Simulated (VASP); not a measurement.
Calculation: PBEsol GGA, VASP's PBE PAW potentials (set 64) (plane waves; VASP 6.6.1).

The input files of a VASP run:

POSCAR:
```
Sb
1
    3.4882755009    -1.9705517528    -0.0431965054
    3.4882755009     1.9705517528    -0.0431965054
    2.4151743174     0.0000000000     3.1968515837
Sb
2
Direct
  0.2498909706   0.2498909706   0.2498909695
  0.7501090294   0.7501090294   0.7501090305
```

INCAR:
```
! general
SYSTEM   =  Sb
PREC     =  Accurate
ENCUT    =  500
LREAL    =  F
LASPH    =  T
SYMPREC  =  1E-4

! electronic loop
EDIFF    =  1E-6
NELM     =  100
ALGO     =  Normal
LMAXMIX  =  4

! smearing
ISMEAR   =  1
SIGMA    =  0.1

! functional
GGA      =  PS

! ions
IBRION   =  2
NSW      =  40
ISIF     =  3
EDIFFG   =  -0.02
PSTRESS  =  450

! output
LWAVE    =  F
LCHARG   =  F
```

### KPOINTS
```
kpoints
0
gamma
 11 11 11
0 0 0
```

POTCAR, in this order: Sb (PBE.64 set). Program: vasp_std.

The resulting files:

### OSZICAR
```
...
DAV:   1    -0.742315143047E+01    0.73548E-01   -0.14067E-02  2975   0.723E-01    0.134E-01
DAV:   2    -0.742287681368E+01    0.27462E-03   -0.25378E-04  2879   0.132E-01    0.742E-02
DAV:   3    -0.742272853063E+01    0.14828E-03   -0.24623E-04  2931   0.900E-02    0.182E-02
DAV:   4    -0.742272833923E+01    0.19140E-06   -0.28135E-06  2718   0.153E-02
   4 F= 0.41916532E+01 E0= 0.41915943E+01  d E =-.154419E+00
       N       E                     dE             d eps       ncg     rms          rms(c)
DAV:   1    -0.740020369896E+01    0.22525E-01   -0.12263E-03  2981   0.214E-01    0.398E-02
DAV:   2    -0.740018075230E+01    0.22947E-04   -0.22037E-05  2902   0.389E-02    0.222E-02
DAV:   3    -0.740016954653E+01    0.11206E-04   -0.21595E-05  2928   0.266E-02    0.541E-03
DAV:   4    -0.740016951122E+01    0.35309E-07   -0.22537E-07  1362   0.455E-03
   5 F= 0.41915395E+01 E0= 0.41914776E+01  d E =-.154533E+00
       N       E                     dE             d eps       ncg     rms          rms(c)
DAV:   1    -0.739951078995E+01    0.65876E-03   -0.48756E-03  3178   0.395E-01    0.243E-02
DAV:   2    -0.739952090654E+01   -0.10117E-04   -0.10646E-04  2798   0.860E-02    0.132E-02
DAV:   3    -0.739952059958E+01    0.30696E-06   -0.12326E-06  3219   0.106E-02
   6 F= 0.41912410E+01 E0= 0.41912236E+01  d E =-.298555E-03
       N       E                     dE             d eps       ncg     rms          rms(c)
DAV:   1    -0.739692495757E+01    0.25959E-02   -0.43449E-02  3192   0.118E+00    0.738E-02
DAV:   2    -0.739701690053E+01   -0.91943E-04   -0.96064E-04  2797   0.258E-01    0.404E-02
DAV:   3    -0.739701535502E+01    0.15455E-05   -0.12071E-05  3535   0.326E-02    0.925E-03
DAV:   4    -0.739701539706E+01   -0.42046E-07   -0.67366E-07  2109   0.730E-03
   7 F= 0.41904300E+01 E0= 0.41905689E+01  d E =-.110950E-02
       N       E                     dE             d eps       ncg     rms          rms(c)
DAV:   1    -0.738936782264E+01    0.76475E-02   -0.17231E-01  3198   0.236E+00    0.155E-01
DAV:   2    -0.738969306459E+01   -0.32524E-03   -0.38267E-03  2796   0.517E-01    0.865E-02
DAV:   3    -0.738966260787E+01    0.30457E-04   -0.75308E-05  3378   0.736E-02    0.167E-02
DAV:   4    -0.738966263703E+01   -0.29161E-07   -0.35389E-06  3139   0.155E-02
   8 F= 0.41890344E+01 E0= 0.41891588E+01  d E =-.250510E-02
       N       E                     dE             d eps       ncg     rms          rms(c)
DAV:   1    -0.739263878652E+01   -0.29762E-02   -0.16298E-03  3134   0.228E-01    0.167E-02
DAV:   2    -0.739264102709E+01   -0.22406E-05   -0.35819E-05  2756   0.486E-02    0.969E-03
DAV:   3    -0.739263971792E+01    0.13092E-05   -0.73182E-07  2613   0.750E-03    0.162E-03
DAV:   4    -0.739263956157E+01    0.15635E-06   -0.57020E-08  1372   0.208E-03
   9 F= 0.41888485E+01 E0= 0.41889812E+01  d E =-.185910E-03
       N       E                     dE             d eps       ncg     rms          rms(c)
DAV:   1    -0.740133694104E+01   -0.86972E-02   -0.14469E-02  3123   0.681E-01    0.507E-02
DAV:   2    -0.740136002545E+01   -0.23084E-04   -0.32036E-04  2765   0.145E-01    0.288E-02
DAV:   3    -0.740135339228E+01    0.66332E-05   -0.66269E-06  3440   0.221E-02    0.504E-03
DAV:   4    -0.740135288140E+01    0.51089E-06   -0.30371E-07  1631   0.464E-03
  10 F= 0.41883397E+01 E0= 0.41884246E+01  d E =-.694748E-03
       N       E                     dE             d eps       ncg     rms          rms(c)
DAV:   1    -0.741759674065E+01   -0.16243E-01   -0.56613E-02  3115   0.136E+00    0.982E-02
DAV:   2    -0.741771165981E+01   -0.11492E-03   -0.14132E-03  2751   0.290E-01    0.559E-02
DAV:   3    -0.741769416656E+01    0.17493E-04   -0.23031E-05  3472   0.420E-02    0.103E-02
DAV:   4    -0.741769299894E+01    0.11676E-05   -0.12303E-06  2464   0.910E-03    0.322E-03
DAV:   5    -0.741769307308E+01   -0.74135E-07   -0.10617E-07  1428   0.276E-03
  11 F= 0.41876526E+01 E0= 0.41875585E+01  d E =-.138183E-02
       N       E                     dE             d eps       ncg     rms          rms(c)
DAV:   1    -0.744423917615E+01   -0.26546E-01   -0.21934E-01  3096   0.268E+00    0.185E-01
DAV:   2    -0.744472668404E+01   -0.48751E-03   -0.56610E-03  2762   0.580E-01    0.106E-01
DAV:   3    -0.744468086274E+01    0.45821E-04   -0.78505E-05  3412   0.792E-02    0.223E-02
DAV:   4    -0.744467834990E+01    0.25128E-05   -0.48384E-06  3091   0.179E-02    0.424E-03
DAV:   5    -0.744467861141E+01   -0.26151E-06   -0.21946E-07  1619   0.368E-03
  12 F= 0.41889724E+01 E0= 0.41890741E+01  d E =-.620007E-04
       N       E                     dE             d eps       ncg     rms          rms(c)
DAV:   1    -0.742564650298E+01    0.19032E-01   -0.11472E-01  3111   0.196E+00    0.135E-01
DAV:   2    -0.742589042788E+01   -0.24392E-03   -0.27057E-03  2741   0.420E-01    0.756E-02
DAV:   3    -0.742588050115E+01    0.99267E-05   -0.37491E-05  3423   0.561E-02    0.153E-02
DAV:   4    -0.742588199050E+01   -0.14894E-05   -0.20147E-06  2932   0.118E-02    0.287E-03
DAV:   5    -0.742588190377E+01    0.86729E-07   -0.90993E-08  1500   0.244E-03
  13 F= 0.41876283E+01 E0= 0.41876037E+01  d E =-.140612E-02
       N       E                     dE             d eps       ncg     rms          rms(c)
DAV:   1    -0.738894826839E+01    0.36934E-01   -0.21232E-02  3138   0.859E-01    0.769E-02
DAV:   2    -0.738889602927E+01    0.52239E-04   -0.49826E-04  2868   0.187E-01    0.440E-02
DAV:   3    -0.738884034327E+01    0.55686E-04   -0.11245E-04  3159   0.638E-02    0.134E-02
DAV:   4    -0.738884018468E+01    0.15859E-06   -0.18503E-06  2789   0.123E-02
  14 F= 0.41876433E+01 E0= 0.41876950E+01  d E =0.149944E-04
       N       E                     dE             d eps       ncg     rms          rms(c)
DAV:   1    -0.741153561114E+01   -0.22695E-01   -0.78409E-03  3137   0.521E-01    0.457E-02
DAV:   2    -0.741151659670E+01    0.19014E-04   -0.18608E-04  2865   0.114E-01    0.265E-02
DAV:   3    -0.741149477727E+01    0.21819E-04   -0.41719E-05  3145   0.389E-02    0.820E-03
DAV:   4    -0.741149484992E+01   -0.72651E-07   -0.64922E-07  1955   0.744E-03
  15 F= 0.41875360E+01 E0= 0.41875467E+01  d E =-.922814E-04
       N       E                     dE             d eps       ncg     rms          rms(c)
DAV:   1    -0.740072905490E+01    0.10766E-01   -0.17898E-03  3138   0.249E-01    0.219E-02
DAV:   2    -0.740072478634E+01    0.42686E-05   -0.42185E-05  2857   0.543E-02    0.126E-02
DAV:   3    -0.740072038792E+01    0.43984E-05   -0.94446E-06  3152   0.185E-02    0.390E-03
DAV:   4    -0.740072034491E+01    0.43010E-07   -0.14179E-07  1421   0.355E-03
  16 F= 0.41875502E+01 E0= 0.41875825E+01  d E =-.781182E-04
       N       E                     dE             d eps       ncg     rms          rms(c)
DAV:   1    -0.739769530950E+01    0.30251E-02   -0.67585E-04  3106   0.150E-01    0.112E-02
DAV:   2    -0.739769625455E+01   -0.94505E-06   -0.15633E-05  2745   0.319E-02    0.659E-03
DAV:   3    -0.739769564613E+01    0.60843E-06   -0.21740E-07  1917   0.437E-03
  17 F= 0.41875892E+01 E0= 0.41876022E+01  d E =0.390083E-04
       N       E                     dE             d eps       ncg     rms          rms(c)
DAV:   1    -0.739196957473E+01    0.57267E-02   -0.23559E-03  3114   0.280E-01    0.205E-02
DAV:   2    -0.739197337274E+01   -0.37980E-05   -0.54590E-05  2745   0.596E-02    0.121E-02
DAV:   3    -0.739197188854E+01    0.14842E-05   -0.80459E-07  2850   0.823E-03    0.199E-03
DAV:   4    -0.739197156589E+01    0.32265E-06   -0.56160E-08  1387   0.207E-03
  18 F= 0.41877179E+01 E0= 0.41876939E+01  d E =0.167689E-03
```

OUTCAR:
```
------------------------ aborting loop because EDIFF is reached ----------------------------------------
  FORCE on cell =-STRESS in cart. coord.  units (eV):
  Direction    XX          YY          ZZ          XY          YZ          ZX
  --------------------------------------------------------------------------------------
  Total       11.6147124     11.6115832     11.6160208      0.0000000     -0.0000000     -0.0031294
  in kB      451.3610313    451.2394271    451.4118789      0.0000000     -0.0000000     -0.1216111
  external PRESSURE =       1.3374458 kB  Pullay stress =     450.0000000 kB
  volume of cell :       41.23
      direct lattice vectors                 reciprocal lattice vectors
     3.517680476 -1.886122835  0.017293436     0.142699136 -0.265094081 -0.113914081
     3.517680476  1.886122835  0.017293436     0.142699136  0.265094081 -0.113914081
     2.490017618 -0.000000000  3.119222482    -0.001582291  0.000000000  0.321855827
 POSITION                                       TOTAL-FORCE (eV/Angst)
 -----------------------------------------------------------------------------------
      2.38206     -0.00000      0.78869        -0.015081      0.000000     -0.004993
      7.14332     -0.00000      2.36512         0.015081     -0.000000      0.004993
 -----------------------------------------------------------------------------------
    total drift:                                0.000000      0.000000      0.000000
  FREE ENERGIE OF THE ION-ELECTRON SYSTEM (eV)
  ---------------------------------------------------
  free  energy   TOTEN  =        -7.3919715659 eV

  energy  without entropy=       -7.3920434156  energy(sigma->0) =       -7.39199552
  enthalpy is  TOTEN    =         4.1877178789 eV   P V=       11.5796894448

 reached required accuracy - stopping structural energy minimisation
```
(Selected blocks of OUTCAR.)

CONTCAR:
```
Sb
   1.00000000000000
     3.5176804757200015   -1.8861228351743609    0.0172934356853125
     3.5176804757200015    1.8861228351743609    0.0172934356853123
     2.4900176184088525   -0.0000000000000004    3.1192224822286954
  Sb
     2
Direct
     0.2500748779583849    0.2500748779583849    0.2500749521742481
     0.7499251220416150    0.7499251220416150    0.7499250478257518
```

Energy and stress use the plane-wave basis of the starting cell.

The crystal is Sb, started from a compressed cell of the A7 family. This run relaxes it under an external pressure of 45 GPa. The atoms stay at x = 0.25, where the split into short and long bonds that marks A7 is gone, and the cell is a rhombohedrally distorted simple cubic one. Real antimony is bcc at this pressure, so this phase is hypothetical there. Symmetry was kept, so distortions that lower it aren't found.
